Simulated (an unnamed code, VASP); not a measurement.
# Cross-check of Pd (Pd wire along [110], 8 atoms a period) between VASP and the unnamed code, part 2 of 2

One calculation is typed for both programs; each brings its own data sets. How far apart do they land? Of the first pair: The structure shown is the start of the unnamed-code relaxation below; VASP solves that cell, so the two are compared at the walk's first step.

VASP 6.6.1 and the unnamed code.

So far: Starting point; the unnamed code: relaxation, PBE; VASP: single point, PBE, start cell, pair 1.

## Step 3: VASP: single point, PBE, start cell, pair 1 (continued)

Level of this step: PBE; plane waves and PAW (Pd) (VASP).

Numbers of over 12 decimals in the logs are rounded to 6 here.

OUTCAR, selected parts (step 3):

```text
ion  position               nearest neighbor table
   1  0.317  0.725  0.000-   2 2.79   6 2.79   6 2.79
   2  0.317  0.500  0.000-   1 2.79   6 2.79   5 2.79   6 2.79   7 2.79   5 2.79
   3  0.683  0.725  0.000-   4 2.79   6 2.79   6 2.79
   4  0.683  0.500  0.000-   3 2.79   6 2.79   5 2.79   6 2.79   8 2.79   5 2.79
   5  0.500  0.387  0.500-   7 2.79   8 2.79   2 2.79   4 2.79   7 2.79   8 2.79   6 2.79   4 2.79
                             2 2.79
   6  0.500  0.613  0.500-   1 2.79   3 2.79   2 2.79   4 2.79   1 2.79   3 2.79   2 2.79   4 2.79
                             5 2.79
   7  0.317  0.275  0.000-   5 2.79   5 2.79   2 2.79
   8  0.683  0.275  0.000-   5 2.79   5 2.79   4 2.79

  LATTYP: Found a simple orthorhombic cell.
 ALAT       =     2.7860010000
 B/A-ratio  =     3.8549878482
 C/A-ratio  =     4.4407737111

 Subroutine GETGRP returns: Found  8 space group operations
 (whereof  8 operations were pure point group operations)

The static configuration has the point symmetry D_2h.

 Found     15 irreducible k-points:

   k-points           NKPTS =     15   k-points in BZ     NKDIM =     15   number of bands    NBANDS=     49

   dimension x,y,z NGX =    70 NGY =   84 NGZ =   18
   dimension x,y,z NGXF=   140 NGYF=  168 NGZF=   36

   ENCUT  =  400.0 eV  29.40 Ry    5.42 a.u.  17.51 20.18  4.54*2*pi/ulx,y,z

   NELECT =      80.0000    total number of electrons

 k-points in reciprocal lattice and weights: Automatic mesh
   0.00000000  0.00000000  0.00000000       0.034
   0.00000000  0.00000000  0.03448276       0.069
   0.00000000  0.00000000  0.06896552       0.069
   0.00000000  0.00000000  0.10344828       0.069
   0.00000000  0.00000000  0.13793103       0.069
   0.00000000  0.00000000  0.17241379       0.069
   0.00000000  0.00000000  0.20689655       0.069
   0.00000000  0.00000000  0.24137931       0.069
   0.00000000  0.00000000  0.27586207       0.069
[...]
0.00000000  0.00000000  0.44827586       0.069
   0.00000000  0.00000000  0.48275862       0.069

 average (electrostatic) potential at core
       1 -79.4219       2 -79.9706       3 -79.4219       4 -79.9706       5 -80.2267
       6 -80.2268       7 -79.4218       8 -79.4218

 E-fermi :  -0.1507

 k-point     1 :       0.0000    0.0000    0.0000
  band No.  band energies     occupation
    ...
     38      -0.3173      1.93092
     39      -0.3100      1.92059
     40      -0.1498      0.99034
     41      -0.1190      0.69310
     42      -0.1000      0.53182
     43      -0.0942      0.48792
     44       0.0002      0.09318
     45       0.2527      0.00063
     46       1.1268      0.00000
     47       1.4020      0.00000
    ...

 k-point     2 :       0.0000    0.0000    0.0345
  band No.  band energies     occupation
    ...
     38      -0.3390      1.95470
     39      -0.3206      1.93520
     40      -0.1565      1.05731
     41      -0.1288      0.78393
     42      -0.1128      0.63807
     43      -0.0843      0.41875
     44      -0.0338      0.17601
     45       0.2962      0.00026
     46       1.1711      0.00000
     47       1.4449      0.00000
    ...

 k-point     3 :       0.0000    0.0000    0.0690
  band No.  band energies     occupation
    ...
     39      -0.3468      1.96117
     40      -0.2484      1.75182
     41      -0.2042      1.48937
     42      -0.1233      0.73253
     43      -0.1128      0.63774
     44       0.0385      0.04441
     45       0.4076      0.00003
     46       1.2949      0.00000
     47       1.5632      0.00000
     48       2.0217      0.00000
    ...

  Total       -4.6014327     -8.1265937    -10.8633577      0.0000000      0.0000000     -0.0000000
  in kB      -19.9149032    -35.1717251    -47.0163817      0.0000000      0.0000000     -0.0000000
  external PRESSURE =     -34.0343367 kB  Pullay stress =       0.0000000 kB

  energy-cutoff  :      400.00
  volume of cell :      370.19
      direct lattice vectors                 reciprocal lattice vectors
    10.740000000  0.000000000  0.000000000     0.093109870  0.000000000  0.000000000
     0.000000000 12.372000000  0.000000000     0.000000000  0.080827675  0.000000000
     0.000000000  0.000000000  2.786001000     0.000000000  0.000000000  0.358937416

 POSITION                                       TOTAL-FORCE (eV/Angst)
 -----------------------------------------------------------------------------------
      3.40000      8.97200      0.00000         0.447277     -0.861361      0.000000
      3.40000      6.18600      0.00000         0.187939     -0.000000     -0.000000
      7.34000      8.97200      0.00000        -0.447277     -0.861361      0.000000
      7.34000      6.18600      0.00000        -0.187939     -0.000000      0.000000
      5.37000      4.79300      1.39300         0.000000     -0.604906      0.000000
      5.37000      7.57900      1.39300         0.000000      0.604906      0.000000
      3.40000      3.40000      0.00000         0.447277      0.861361     -0.000000
      7.34000      3.40000      0.00000        -0.447277      0.861361      0.000000
 -----------------------------------------------------------------------------------
    total drift:                                0.000000     -0.002060      0.000209

  FREE ENERGIE OF THE ION-ELECTRON SYSTEM (eV)
  ---------------------------------------------------
  free  energy   TOTEN  =       -34.1904884747 eV

  energy  without entropy=      -33.9971854190  energy(sigma->0) =      -34.09383695

 total charge
# of ion       s       p       d       tot
------------------------------------------
    1        0.383   0.162   8.586   9.131
    2        0.426   0.289   8.474   9.189
    3        0.383   0.162   8.586   9.131
    4        0.426   0.289   8.474   9.189
    5        0.456   0.406   8.421   9.284
    6        0.456   0.406   8.421   9.284
    7        0.383   0.162   8.586   9.131
    8        0.383   0.162   8.586   9.131
--------------------------------------------------
tot          3.297   2.040  68.134  73.470

[... 3 further parts left out ...]
```

## Step 4: Comparison

Known differences besides the potentials themselves: the data sets hold 144 valence electrons in the unnamed code (on its PAW soft_1 files) and 80 in VASP; the cutoff is 420 eV in the unnamed code and 400 eV in VASP. Total energies have different zeros and are not compared.

Forces (eV/Å; atoms numbered as in POSCAR):

| atom | unnamed code x, y, z | VASP x, y, z |
| --- | --- | --- |
| Pd1 | 0.443, -0.853, 0.000 | 0.447, -0.861, 0.000 |
| Pd2 | 0.182, 0.000, 0.000 | 0.188, 0.000, 0.000 |
| Pd3 | -0.443, -0.853, 0.000 | -0.447, -0.861, 0.000 |
| Pd4 | -0.182, 0.000, 0.000 | -0.188, 0.000, 0.000 |
| Pd5 | 0.000, -0.611, 0.000 | 0.000, -0.605, 0.000 |
| Pd6 | 0.000, 0.611, 0.000 | 0.000, 0.605, 0.000 |
| Pd7 | 0.443, 0.853, 0.000 | 0.447, 0.861, 0.000 |
| Pd8 | -0.443, 0.853, 0.000 | -0.447, 0.861, 0.000 |

The forces differ by 4.7 meV/Å r.m.s., which is 1.1 % of the r.m.s. force of 0.436 eV/Å (both taken over all components).

## Step 5: unnamed code: relaxation, PBE

This run makes the geometry at which the two programs are then compared. The cell compared in this pair holds 351.69 Å³, against 370.19 Å³ for the pair before.

The structure compared here is the end of the unnamed-code relaxation.

This is the run of step 2 again, met here at its other cell.

## Step 6: VASP: single point, PBE, cell relaxed in part, pair 2

The same cell, functional, mesh and smearing now go to VASP, with its own data sets.

Contents of INCAR:

```
SYSTEM = Pd
PREC = Accurate
ENCUT = 500
EDIFF = 1E-06
NELM = 120
ISMEAR = -1
SIGMA = 0.05
LREAL = .FALSE.
ALGO = Normal
GGA = PE
NBANDS = 49
LASPH = .TRUE.
LORBIT = 11
LWAVE = .FALSE.
LCHARG = .FALSE.
ISIF = 2
GGA_COMPAT = .FALSE.
KPAR = 2
```

Contents of POSCAR:

```
Pd
1.0
   10.7400000000      0.0000000000      0.0000000000
    0.0000000000     12.3720000000      0.0000000000
    0.0000000000      0.0000000000      2.6467761282
Pd
8
Direct
    0.3079041153      0.7092860450      0.0000000000
    0.3148587408      0.5000000580      0.0000000000
    0.6920958847      0.7092860450      0.0000000000
    0.6851412592      0.5000000580      0.0000000000
    0.5000000000      0.3821066541      0.5000000000
    0.5000000000      0.6178934619      0.5000000000
    0.3079041153      0.2907140710      0.0000000000
    0.6920958847      0.2907140710      0.0000000000
```

Contents of KPOINTS:

```
Automatic mesh
0
Gamma
1 1 29
0 0 0
```

Potentials, in the order of the species: Pd (PBE family, release 64).

Launch:

```sh
> mpirun -np 2 vasp_std
```

What it wrote:

```text
[... set-up lines as in an earlier step ...]
 entering main loop
       N       E                     dE             d eps       ncg     rms          rms(c)
DAV:   1     0.480496930283E+03    0.48050E+03   -0.34434E+04  1470   0.134E+03
DAV:   2    -0.664129689966E+01   -0.48714E+03   -0.45379E+03  1654   0.279E+02
DAV:   3    -0.359357879055E+02   -0.29294E+02   -0.25853E+02  1802   0.604E+01
DAV:   4    -0.368986439000E+02   -0.96286E+00   -0.94007E+00  1658   0.114E+01
[...]
DAV:  18    -0.348248802947E+02   -0.32844E-04   -0.90143E-06  1521   0.116E-02    0.311E-03
DAV:  19    -0.348248860474E+02   -0.57528E-05   -0.30868E-06  1219   0.532E-03    0.147E-03
DAV:  20    -0.348248867555E+02   -0.70812E-06   -0.41354E-07   928   0.353E-03
   1 F= -.34824887E+02 E0= -.34743334E+02  d E =-.163105E+00
```

Hardware: 2 MPI ranks of Intel Xeon Platinum 8375C at 2.90GHz (Ice Lake), shared host.

From OUTCAR (step 6):

```text
  Total       -0.0520729     -0.1247496     -0.1936240      0.0000000      0.0000000     -0.0000000
  in kB       -0.2372255     -0.5683140     -0.8820807      0.0000000      0.0000000     -0.0000000
  external PRESSURE =      -0.5625400 kB  Pullay stress =       0.0000000 kB

 POSITION                                       TOTAL-FORCE (eV/Angst)
 -----------------------------------------------------------------------------------
      3.30689      8.77529      0.00000         0.013063     -0.023277      0.000000
      3.38158      6.18600      0.00000         0.007483      0.000000     -0.000000
      7.43311      8.77529      0.00000        -0.013063     -0.023277      0.000000
      7.35842      6.18600      0.00000        -0.007483      0.000000     -0.000000
      5.37000      4.72742      1.32339         0.000000     -0.003192      0.000000
      5.37000      7.64458      1.32339         0.000000      0.003192      0.000000
      3.30689      3.59671      0.00000         0.013063      0.023277      0.000000
      7.43311      3.59671      0.00000        -0.013063      0.023277     -0.000000
 -----------------------------------------------------------------------------------
    total drift:                                0.000000     -0.002483      0.000000

  FREE ENERGIE OF THE ION-ELECTRON SYSTEM (eV)
  ---------------------------------------------------
  free  energy   TOTEN  =       -34.8248867555 eV

  energy  without entropy=      -34.6617819789  energy(sigma->0) =      -34.74333437

[... 1 part as in an earlier step ...]

[... 2 further parts left out ...]
[key lines of the parts left out:]
E-fermi :   0.1218
```

## Step 7: Comparison

What differs besides the data sets and the points named for the pairs above, as far as they apply: the data sets hold 144 valence electrons in the unnamed code (on its PAW soft_1 files) and 80 in VASP; the cutoff is 420 eV in the unnamed code and 500 eV in VASP; the unnamed code's pressure holds a Pulay correction, VASP's none. Total energies have different zeros and are not compared.

Both answers:

| quantity | unnamed code | VASP | difference |
| --- | --- | --- | --- |
| pressure (GPa) | 0.05 | -0.06 | +0.10 |

The largest component of a force difference here is 23 meV/Å.

## Step 8: Outcome

```json
{"r.m.s. force difference (single point, PBE, start cell, pair 1)": "1.1 % of the r.m.s. force", "difference in pressure (single point, PBE, cell relaxed in part, pair 2)": "0.10 GPa", "r.m.s. force difference (single point, PBE, cell relaxed in part, pair 2)": "11 meV/Å"}
```

In words: The r.m.s. force difference is 11 meV/Å (single point, PBE, cell relaxed in part, pair 2), within the 12 meV/Å picked in this series as the mark of a large difference. The data sets hold unlike numbers of valence electrons (144 in the unnamed code and 80 in VASP), so part of the differences may come from the potentials. How closely two codes agree says nothing of how well the functional describes the real material.

[Lines on the potential files, build, host, timing and source positions are cut from VASP's logs without a mark.]

[Logs are printed without paths, hosts, clocks, repeated set-up lines and the standing remarks that a program may print on its own settings, such as how far it seeks lower states.]

[Hosts, paths, dates, database ids (printed as entryN), source tags and the programs' standing remarks are cut or masked in the printed files.]

[VASP runs that did not converge can be left out without a line of their own.]
